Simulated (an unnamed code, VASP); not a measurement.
**SnBi3O3 in VASP and in the unnamed code**

```
Sn Bi O
1.0
     5.35033    0.00000    0.00000
     0.00000    5.35033    0.00000
     0.00000    0.00000    5.35033
Sn Bi O
1 3 3
Direct
  0.00000 0.00000 0.00000
  0.00000 0.50000 0.00000
  0.00000 0.00000 0.50000
  0.50000 0.00000 0.00000
  0.50000 0.50000 0.00000
  0.00000 0.50000 0.50000
  0.50000 0.00000 0.50000
```

Change from the starting cell: species swapped into the Ca3PCl3 type (Pm-3m, No. 221).

Alike in both runs: task single point; functional PBE; k mesh 4 × 4 × 4; occupations gaussian, width 0.1 eV; no spin polarisation.

|  | VASP | unnamed code |
| --- | --- | --- |
| version | VASP 6.6.1 | unnamed code |
| potentials or method | VASP PAW PBE potentials, release 64 (Sn_d, Bi_d, O) | scalar-relativistic, plane waves, PAW |
| plane-wave cutoff (eV) | 520 | 420 |
| valence electrons in the cell | 77 | 77 |

|  | VASP | unnamed code | unnamed code less VASP |
| --- | --- | --- | --- |
| gap on the k mesh at the Fermi level (eV) | none | none | - |
| pressure (GPa) | 6.0 | 6.1 | +0.10 |

A gap of «none» marks a metal or a gap that the smearing closes. The functional is the same, so the differences come from potentials, cutoffs and numerics.

Caveats: spin-orbit coupling is left out, which moves the levels of the heavy elements; an odd number of electrons without spin polarisation forces a metal; a magnetic or distorted state may lie lower.

Run times:

|  | VASP | unnamed code |
| --- | --- | --- |
| wall time | not given | 5.7 s |
| run on | 1 core | 1 thread |
| processor | Intel Xeon Platinum 8488C (Sapphire Rapids) | Arm Neoverse V1 |
| launch command | `mpirun -np 1 vasp_std > vasp.out` | `dft run input.yaml --threads 1 --pin off --max-ram 2048MiB --backend cpu --events-out ev --progress --plain --runs-dir out` |

Each run was timed once on a shared host, so it is rough. A run may also have computed things that aren't shown. The unnamed code was a development build. These times show the scale of the cost.
